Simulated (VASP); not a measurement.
Calculation: PBE GGA, VASP's PBE PAW potentials (set 64) (plane waves; VASP).

Input for VASP

File KPOINTS:
```
Automatic mesh
0
Gamma
8 8 8
0 0 0
```

### INCAR
```
SYSTEM = Sr
PREC = Accurate
ENCUT = 480
EDIFF = 1E-7
NELM = 100
ALGO = Normal
LREAL = .FALSE.
LASPH = .TRUE.
ISMEAR = 0
SIGMA = 0.05
GGA = PE
LMAXMIX = 4
LWAVE = .FALSE.
LCHARG = .FALSE.
ISIF = 2
```

### POSCAR
```
Sr
3.0543670
  0.0000000000   0.9999998946   0.9999998946
  0.9852215710   0.0147783236   0.9852215710
  0.9852215710   0.9852215710   0.0147783236
Sr
1
Direct
  0.0000000000   0.0000000000   0.0000000000
```

POTCAR, in this order: Sr_sv (PBE.64 set). Program: vasp_std.

The run wrote:

### OSZICAR
```
       N       E                     dE             d eps       ncg     rms          rms(c)
DAV:   1     0.354752041867E+02    0.35475E+02   -0.46670E+03  1710   0.894E+02
DAV:   2    -0.115905443139E+00   -0.35591E+02   -0.35195E+02  1925   0.161E+02
DAV:   3    -0.158178745955E+01   -0.14659E+01   -0.14541E+01  2540   0.266E+01
DAV:   4    -0.163943004156E+01   -0.57643E-01   -0.57614E-01  2522   0.468E+00
DAV:   5    -0.164032816573E+01   -0.89812E-03   -0.89798E-03  2654   0.399E-01    0.111E+01
DAV:   6    -0.164085202305E+01   -0.52386E-03   -0.62836E-03  2183   0.109E+00    0.625E+00
DAV:   7    -0.164115179617E+01   -0.29977E-03   -0.11055E-02  1984   0.144E+00    0.287E-01
DAV:   8    -0.164114484887E+01    0.69473E-05   -0.17431E-03  2649   0.257E-01    0.125E-01
DAV:   9    -0.164116220513E+01   -0.17356E-04   -0.22755E-05  2348   0.545E-02    0.348E-02
DAV:  10    -0.164117602235E+01   -0.13817E-04   -0.94991E-06  2177   0.325E-02    0.344E-02
DAV:  11    -0.164117538555E+01    0.63680E-06   -0.50563E-07  2389   0.719E-03    0.113E-02
DAV:  12    -0.164117469877E+01    0.68678E-06   -0.24724E-07  2134   0.408E-03    0.363E-03
DAV:  13    -0.164117478046E+01   -0.81683E-07   -0.96774E-09  1112   0.104E-03
   1 F= -.16411748E+01 E0= -.16407515E+01  d E =-.846505E-03
```

**OUTCAR**
```
------------------------ aborting loop because EDIFF is reached ----------------------------------------
  FORCE on cell =-STRESS in cart. coord.  units (eV):
  Direction    XX          YY          ZZ          XY          YZ          ZX
  --------------------------------------------------------------------------------------
  Total       -0.0003546      0.0052247      0.0052247     -0.0000000     -0.1371501      0.0000000
  in kB       -0.0104256      0.1536285      0.1536285     -0.0000000     -4.0328223      0.0000000
  external PRESSURE =       0.0989438 kB  Pullay stress =       0.0000000 kB
  volume of cell :       54.49
      direct lattice vectors                 reciprocal lattice vectors
     0.000000000  3.054366678  3.054366678    -0.166155558  0.163700057  0.163700057
     3.009228254  0.045138424  3.009228254     0.166155558 -0.168685846  0.168685846
     3.009228254  3.009228254  0.045138424     0.166155558  0.168685846 -0.168685846
 POSITION                                       TOTAL-FORCE (eV/Angst)
 -----------------------------------------------------------------------------------
      0.00000      0.00000      0.00000         0.000000     -0.000000     -0.000000
 -----------------------------------------------------------------------------------
    total drift:                               -0.000000     -0.000000     -0.000000
  FREE ENERGIE OF THE ION-ELECTRON SYSTEM (eV)
  ---------------------------------------------------
  free  energy   TOTEN  =        -1.6411747805 eV

  energy  without entropy=       -1.6403282759  energy(sigma->0) =       -1.64075153
```
(Selected blocks of OUTCAR.)

The compound is Sr in the fcc structure. This cell was strained or had an atom moved on purpose.
